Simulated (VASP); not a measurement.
VASP runs on BaTe (space group Fm-3m) share one base input (PBE GGA, plane waves, VASP's PBE PAW potentials (set 64)) and change the settings named in each case.

### KPOINTS
```
Automatic mesh
0
Gamma
6 6 6
0 0 0
```

**POSCAR**
```
BaTe
1.0
  0.0000000000   3.4665770000   3.4665770000
  3.4665770000   0.0000000000   3.4665770000
  3.4665770000   3.4665770000   0.0000000000
Ba Te
1 1
Cart
  0.0000000000   0.0000000000   0.0000000000
  3.4665770000   3.4665770000   3.4665770000
```

INCAR:
```
SYSTEM = BaTe
PREC = Accurate; ENCUT = 300; LREAL = F
LASPH = T
EDIFF = 1E-6; NELM = 100; ALGO = Normal
LMAXMIX = 4
ISMEAR = -1; SIGMA = 0.05
GGA = PE
ISIF = 2
LWAVE = F; LCHARG = F
```

POTCAR, in this order: Ba_sv Te (PBE.64 set). Program: vasp_std.

| change | E (eV/atom) | P (GPa) | gap on the mesh (eV) |
|---|---|---|---|
| base run | -4.2958 | 2.19 | 1.45 |
| GGA removed, POTCAR Ba_sv Te (LDA.64 set) | -4.8046 | -0.55 | 1.33 |
| GGA_COMPAT = .FALSE., LNONCOLLINEAR = .TRUE., LSORBIT = .TRUE., MAGMOM = 0.0 0.0 0.0 0.0 0.0 0.0, program vasp_ncl | -4.4409 | 2.19 | 1.17 |
| KPOINTS 5×5×5 Γ-centred mesh | -4.2949 | 2.21 | 1.55 |
 Energies of different potentials or functionals have different zeros.

The structure comes from a computed database's BaTe entry; how it stands against other phases isn't given here. The cell was not relaxed at this level.
